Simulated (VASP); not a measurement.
# Be4OsPt2 (P6/mmm) in VASP: reference runs

How does Be4OsPt2 come out in PBE? The cell is run as given.

Program: VASP 6.6.1. These are calculated values, not measurements. Logs are shortened: lines on timing, memory, paths and dates and some standing lists are left out, and cuts for length are marked.

### 1 Starting point

Symmetry: P6/mmm, No. 191, hexagonal system. Conventional cell: a = 3.455 Å, b = 3.455 Å, c = 8.596 Å, α = 90.00°, β = 90.00°, γ = 120.00°. Be (site symmetry -6m2) has 3 Be at 1.99 Å and 6 Pt at 2.18 Å as nearest neighbours. Around Be (site symmetry 6mm) lie 1 Os at 1.45 Å. Os (site symmetry 6/mmm) is surrounded by 2 Be at 1.45 Å. Pt (site symmetry 6mm) has 1 Pt at 1.77 Å and 1 Be at 1.97 Å as nearest neighbours.

The cell was built by a generator and needn't be a form met in nature.

### 2 Single point, PBE

The input, INCAR:

```
SYSTEM = Be4OsPt2
ALGO = Normal
EDIFF = 1E-7
ENCUT = 520
GGA = PE
ISIF = 2
ISMEAR = -1
LASPH = .True.
LCHARG = .False.
LREAL = .False.
LWAVE = .False.
NBANDS = 27
NELM = 100
PREC = Accurate
SIGMA = 0.05
```

The input, KPOINTS:

```
k-points
0
Gamma
  9 9 3
  0 0 0
```

The input, POSCAR:

```
Be4OsPt2
1.0
    3.4553535100      0.0000000000      0.0000000000
   -1.7276767600      2.9924239200      0.0000000000
    0.0000000000      0.0000000000      8.5958847100
Be Os Pt
4 1 2
Direct
    0.3333333300      0.6666666700      0.0000000000
    0.6666666700      0.3333333300      0.0000000000
    0.0000000000      0.0000000000      0.6682300700
    0.0000000000      0.0000000000      0.3317699300
    0.0000000000      0.0000000000      0.5000000000
    0.0000000000      0.0000000000      0.8970843700
    0.0000000000      0.0000000000      0.1029156300
```

Potentials or basis: VASP PAW PBE potentials, release 64 (Be, Os, Pt).

On the command line:

```bash
cat potpaw_PBE.64/Be/POTCAR potpaw_PBE.64/Os/POTCAR potpaw_PBE.64/Pt/POTCAR > POTCAR
mpirun -np 1 vasp_std > vasp.out
```

OUTCAR:

```text
SYSTEM = Be4OsPt2
   EDIFF = 1E-7
   ENCUT = 520
   GGA = PE
   ISIF = 2
   ISMEAR = -1
   LASPH = .True.
   LREAL = .False.
   NELM = 100
   PREC = Accurate

 ion  position               nearest neighbor table
   1  0.333  0.667  0.000-   2 1.99   2 1.99   2 1.99   7 2.18   6 2.18   7 2.18   6 2.18   7 2.18
                             6 2.18
   2  0.667  0.333  0.000-   1 1.99   1 1.99   1 1.99   7 2.18   6 2.18   6 2.18   7 2.18   6 2.18
                             7 2.18
   3  0.000  0.000  0.668-   5 1.45   6 1.97
   4  0.000  0.000  0.332-   5 1.45   7 1.97
   5  0.000  0.000  0.500-   3 1.45   4 1.45   6 3.41   7 3.41
   6  0.000  0.000  0.897-   7 1.77   3 1.97   1 2.18   2 2.18   2 2.18   1 2.18   2 2.18   1 2.18
                             5 3.41
   7  0.000  0.000  0.103-   6 1.77   4 1.97   1 2.18   2 2.18   2 2.18   1 2.18   2 2.18   1 2.18
                             5 3.41

  LATTYP: Found a hexagonal cell.
 ALAT       =     3.4553535100
 C/A-ratio  =     2.4877005161

  Lattice vectors:

 A1 = (   3.4553535100,   0.0000000000,   0.0000000000)
 A2 = (  -1.7276767600,   2.9924239200,   0.0000000000)
 A3 = (   0.0000000000,   0.0000000000,   8.5958847100)

Analysis of symmetry for initial positions (statically):
=====================================================================
 Subroutine PRICEL returns:
 Original cell was already a primitive cell.

 Routine SETGRP: Setting up the symmetry group for a
 hexagonal supercell.

 Subroutine GETGRP returns: Found 24 space group operations
 (whereof 24 operations were pure point group operations)
 out of a pool of 24 trial point group operations.

The static configuration has the point symmetry D_6h.

Analysis of symmetry for dynamics (positions and initial velocities):
=====================================================================
 Subroutine PRICEL returns:
 Original cell was already a primitive cell.

 Routine SETGRP: Setting up the symmetry group for a
 hexagonal supercell.

 Subroutine GETGRP returns: Found 24 space group operations
 (whereof 24 operations were pure point group operations)
 out of a pool of 24 trial point group operations.

The dynamic configuration has the point symmetry D_6h.

 Subroutine INISYM returns: Found 24 space group operations
 (whereof 24 operations are pure point group operations),
 and found     1 'primitive' translations

----------------------------------------------------------------------------------------

                                     Primitive cell

  volume of cell :      88.8804

  direct lattice vectors                    reciprocal lattice vectors
     3.455353510  0.000000000  0.000000000     0.289405989  0.167088626  0.000000000
    -1.727676760  2.992423920  0.000000000     0.000000000  0.334177251  0.000000000
     0.000000000  0.000000000  8.595884710     0.000000000  0.000000000  0.116334739

  length of vectors
     3.455353510  3.455353514  8.595884710     0.334177252  0.334177251  0.116334739

  position of ions in fractional coordinates (direct lattice)
     0.333333330  0.666666670  0.000000000
     0.666666670  0.333333330  0.000000000
     0.000000000  0.000000000  0.668230070
     0.000000000  0.000000000  0.331769930
     0.000000000  0.000000000  0.500000000
     0.000000000  0.000000000  0.897084370
     0.000000000  0.000000000  0.102915630

  ion indices of the primitive-cell ions
   primitive index   ion index
                 1           1
                 2           2
                 3           3
                 4           4
                 5           5
                 6           6
                 7           7

----------------------------------------------------------------------------------------

 KPOINTS: k-points

Automatic generation of k-mesh.
 Grid dimensions read from file:
 generate k-points for:    9    9    3

 Generating k-lattice:

  Cartesian coordinates                     Fractional coordinates (reciprocal lattice)
     0.032156221  0.018565403  0.000000000     0.111111111  0.000000000  0.000000000
     0.000000000  0.037130806  0.000000000     0.000000000  0.111111111  0.000000000
     0.000000000  0.000000000  0.038778246     0.000000000  0.000000000  0.333333333

  Length of vectors
     0.037130806  0.037130806  0.038778246

  Shift w.r.t. Gamma in fractional coordinates (k-lattice)
     0.000000000  0.000000000  0.000000000

 Subroutine IBZKPT returns following result:
 ===========================================

 Found     24 irreducible k-points:

 Following reciprocal coordinates:
            Coordinates               Weight
  0.000000  0.000000  0.000000      1.000000
  0.111111 -0.000000  0.000000      6.000000
  0.222222  0.000000  0.000000      6.000000
  0.333333  0.000000  0.000000      6.000000
  0.444444  0.000000  0.000000      6.000000
  0.111111  0.111111  0.000000      6.000000
[... 16 lines left out ...]
  0.333333  0.222222  0.333333     24.000000
  0.333333  0.333333  0.333333      4.000000
   k-points           NKPTS =     24   k-points in BZ     NKDIM =     24   number of bands    NBANDS=     27
   number of dos      NEDOS =    301   number of ions     NIONS =      7
   total plane-waves  NPLWV =  50176
   dimension x,y,z NGX =    28 NGY =   28 NGZ =   64
   dimension x,y,z NGXF=    56 NGYF=   56 NGZF=  128
   ions per type =               4   1   2
   NGX,Y,Z   is equivalent  to a cutoff of  13.47, 13.47, 12.38 a.u.
   NGXF,Y,Z  is equivalent  to a cutoff of  26.94, 26.94, 24.76 a.u.
 SYSTEM =  Be4OsPt2
   PREC   = accura    normal or accurate (medium, high low for compatibility)
   ISTART =      0    job   : 0-new  1-cont  2-samecut
   ICHARG =      2    charge: 1-file 2-atom 10-const
   ISPIN  =      1    spin polarized calculation?
   LNONCOLLINEAR =      F non collinear calculations
   LSORBIT =      F    spin-orbit coupling
   LASPH  =      T    aspherical Exc in radial PAW
   ENCUT  =  520.0 eV  38.22 Ry    6.18 a.u.   6.42  6.42 15.98*2*pi/ulx,y,z
   NELM   =    100;   NELMIN=  2; NELMDL= -5     # of ELM steps
   EDIFF  = 0.1E-06   stopping-criterion for ELM
   LREAL  =      F    real-space projection
   EDIFFG = 0.1E-05   stopping-criterion for IOM
   NSW    =      0    number of steps for IOM
   IBRION =     -1    ionic relax: 0-MD 1-quasi-New 2-CG
   NFREE  =      0    steps in history (QN), initial steepest desc. (CG)
   ISIF   =      2    stress and relaxation
   ISYM   =      2    0-nonsym 1-usesym 2-fastsym
   POTIM  = 0.5000    time-step for ionic-motion
   TEBEG  =    0.0;   TEEND  =   0.0 temperature during run
   PSTRESS=    0.0 pullay stress
   NELECT =      36.0000    total number of electrons
   NUPDOWN=      -1.0000    fix difference up-down
   EMIN   =  10.00;   EMAX   =-10.00  energy-range for DOS
   EFERMI =   0.00;   METHOD = LEGACY
   ISMEAR =    -1;   SIGMA  =   0.05  broadening in eV -4-tet -1-fermi 0-gaus
   EFERMI_NEDOS =   21; number of points for ismear=-14 and -15
   IALGO  =     38    algorithm
   IMIX   =      4    mixing-type and parameters
     AMIX     =   0.40;   BMIX     =  1.00
     AMIX_MAG =   1.60;   BMIX_MAG =  1.00
  volume/ion in A,a.u.               =      12.70        85.68
  Fermi-wavevector in a.u.,A,eV,Ry     =   1.211268  2.288965 19.962064  1.467170
  Thomas-Fermi vector in A             =   2.346789
   LORBIT       =      0    0 simple, 1 ext, 2 COOP (PROOUT), +10 PAW based schemes
   GGA     = PE    functional components
   LHFCALC =     F    Hartree Fock is set to
   AEXX    =    0.0000 exact exchange contribution
   IVDW    =     0    specifies the selected vdW correction
   LEPSILON=     F    determine dielectric tensor
   LRPA    =     F    only Hartree local field effects (RPA)
 non-spin polarized calculation
  energy-cutoff  :      520.00
  volume of cell :       88.88
 maximum number of plane-waves:      2412
 NGX is ok and might be reduce to    28
   NGX = 13   NGY = 13   NGZ = 31

 number of electron      35.9999997 magnetization

 Free energy of the ion-electron system (eV)
  ---------------------------------------------------
  ext. energy  EPLUGINS =         0.00000000
  ---------------------------------------------------
  free energy    TOTEN  =        -5.91242115 eV

  energy without entropy =       -5.87446451  energy(sigma->0) =       -5.89344283

 E-fermi :   6.2778     XC(G=0): -10.9784

 val. band max:        6.2584746550   @ k =   0.2222   0.0000   0.0000
 cond. band min:       6.2787997554   @ k =   0.1111  -0.0000   0.3333
 fundamental gap:      0.0203251004
 Fermi energy:         6.2777557437

 k-point     1 :       0.0000    0.0000    0.0000
  band No.  band energies     occupation
      1      -4.7832      2.00000
      2      -2.9176      2.00000
      3      -2.9176      2.00000
      4      -2.8344      2.00000
      5      -1.6002      2.00000
      6      -1.6002      2.00000
[... 19 lines left out ...]
     26      14.5600      0.00000
     27      14.9195      0.00000

 k-point     2 :       0.1111   -0.0000    0.0000
  band No.  band energies     occupation
      1      -4.6394      2.00000
      2      -3.0410      2.00000
      3      -3.0402      2.00000
      4      -2.8006      2.00000
      5      -1.4820      2.00000
      6      -1.3040      2.00000
[... 19 lines left out ...]
     26      14.7276      0.00000
     27      15.1354      0.00000

 k-point     3 :       0.2222    0.0000    0.0000
  band No.  band energies     occupation
      1      -4.3304      2.00000
      2      -3.2535      2.00000
      3      -3.2253      2.00000
      4      -2.7183      2.00000
      5      -1.1370      2.00000
      6      -0.5899      2.00000
[... 19 lines left out ...]
     26      15.1831      0.00000
     27      15.8226      0.00000

 k-point     4 :       0.3333    0.0000    0.0000
  band No.  band energies     occupation
      1      -4.1750      2.00000
      2      -3.4232      2.00000
      3      -3.2355      2.00000
      4      -2.6155      2.00000
      5      -0.3879      2.00000
      6       0.3250      2.00000
[... 19 lines left out ...]
     26      15.4471      0.00000
     27      15.4478      0.00000

 k-point     5 :       0.4444    0.0000    0.0000
  band No.  band energies     occupation
      1      -4.1942      2.00000
      2      -3.5137      2.00000
      3      -3.1631      2.00000
      4      -2.5531      2.00000
      5       0.9601      2.00000
      6       1.1051      2.00000
[... 19 lines left out ...]
     26      14.0691      0.00000
     27      14.2805      0.00000

 k-point     6 :       0.1111    0.1111    0.0000
  band No.  band energies     occupation
      1      -4.4116      2.00000
      2      -3.2543      2.00000
      3      -3.1231      2.00000
      4      -2.7314      2.00000
      5      -1.3255      2.00000
      6      -0.7616      2.00000
[... 444 lines left out ...]
      1      -4.1882      2.00000
      2      -3.7036      2.00000
      3      -2.9787      2.00000
      4      -2.3190      2.00000
      5       0.7868      2.00000
      6       1.2964      2.00000
[... 19 lines left out ...]
     26      14.0400      0.00000
     27      14.4646      0.00000

 k-point    22 :       0.2222    0.2222    0.3333
  band No.  band energies     occupation
      1      -4.1471      2.00000
      2      -3.7410      2.00000
      3      -2.9444      2.00000
      4      -2.0628      2.00000
      5      -0.8732      2.00000
      6       1.1340      2.00000
[... 19 lines left out ...]
     26      13.5050      0.00000
     27      14.4870      0.00000

 k-point    23 :       0.3333    0.2222    0.3333
  band No.  band energies     occupation
      1      -4.1406      2.00000
      2      -3.8894      2.00000
      3      -2.8880      2.00000
      4      -1.5953      2.00000
      5      -0.2305      2.00000
      6       1.0424      2.00000
[... 19 lines left out ...]
     26      13.2224      0.00000
     27      14.0443      0.00000

 k-point    24 :       0.3333    0.3333    0.3333
  band No.  band energies     occupation
      1      -4.0528      2.00000
      2      -4.0528      2.00000
      3      -2.8633      2.00000
      4      -0.5122      2.00000
      5      -0.2174      2.00000
      6      -0.2174      2.00000
[... 19 lines left out ...]
     26      13.4543      0.00000
     27      13.4543      0.00000

------------------------ aborting loop because EDIFF is reached ----------------------------------------

  FORCE on cell =-STRESS in cart. coord.  units (eV):
  Direction    XX          YY          ZZ          XY          YZ          ZX
  --------------------------------------------------------------------------------------
  -------------------------------------------------------------------------------------
  Total       13.7829187     13.7829188    174.7718108     -0.0000000      0.0000000      0.0000000
  in kB      248.4537709    248.4537711   3150.4731519     -0.0000004      0.0000000      0.0000000
  external PRESSURE =    1215.7935647 kB  Pullay stress =       0.0000000 kB

 VOLUME and BASIS-vectors are now :
 -----------------------------------------------------------------------------
  energy-cutoff  :      520.00
  volume of cell :       88.88
      direct lattice vectors                 reciprocal lattice vectors
     3.455353510  0.000000000  0.000000000     0.289405989  0.167088626  0.000000000
    -1.727676760  2.992423920  0.000000000     0.000000000  0.334177251  0.000000000
     0.000000000  0.000000000  8.595884710     0.000000000  0.000000000  0.116334739

 POSITION                                       TOTAL-FORCE (eV/Angst)
 -----------------------------------------------------------------------------------
     -0.00000      1.99495      0.00000         0.000000      0.000000      0.000000
      1.72768      0.99747      0.00000        -0.000000     -0.000000      0.000000
      0.00000      0.00000      5.74403         0.000000      0.000000     23.088948
      0.00000      0.00000      2.85186        -0.000000      0.000000    -23.088948
      0.00000      0.00000      4.29794         0.000000      0.000000      0.000000
      0.00000      0.00000      7.71123         0.000000     -0.000000    -47.583488
      0.00000      0.00000      0.88465         0.000000     -0.000000     47.583488
 -----------------------------------------------------------------------------------
    total drift:                               -0.000000     -0.000000     -0.000000

  FREE ENERGIE OF THE ION-ELECTRON SYSTEM (eV)
  ---------------------------------------------------
  free  energy   TOTEN  =        -5.9124211547 eV

  energy  without entropy=       -5.8744645055  energy(sigma->0) =       -5.89344283
```

It took 36 s on 1 thread of Intel Xeon 6975P-C (Granite Rapids), shared host; peak memory 0.24 GiB.

What came out:

* Free energy: -5.9124 eV
* Pressure: 121.6 GPa
* Largest force: 47.583 eV/Å
* Band gap on the k mesh: none (metal or under the smearing width)

Forces in eV/Å, atoms in the order of the input:
```
Be    0.000   0.000   0.000
Be    0.000   0.000   0.000
Be    0.000   0.000  23.089
Be    0.000   0.000 -23.089
Os    0.000   0.000   0.000
Pt    0.000   0.000 -47.583
Pt    0.000   0.000  47.583
```

Stress tensor (GPa, compression positive):
```
 24.85   0.00   0.00
  0.00  24.85   0.00
  0.00   0.00 315.05
```

Caveat: the pressure on the cell as given is tens of GPa; forces of over 1 eV/Å show positions far from the minimum, so gaps and moduli don't describe the material at rest. The run has no spin-orbit coupling, so splittings on Os, Pt are missing.
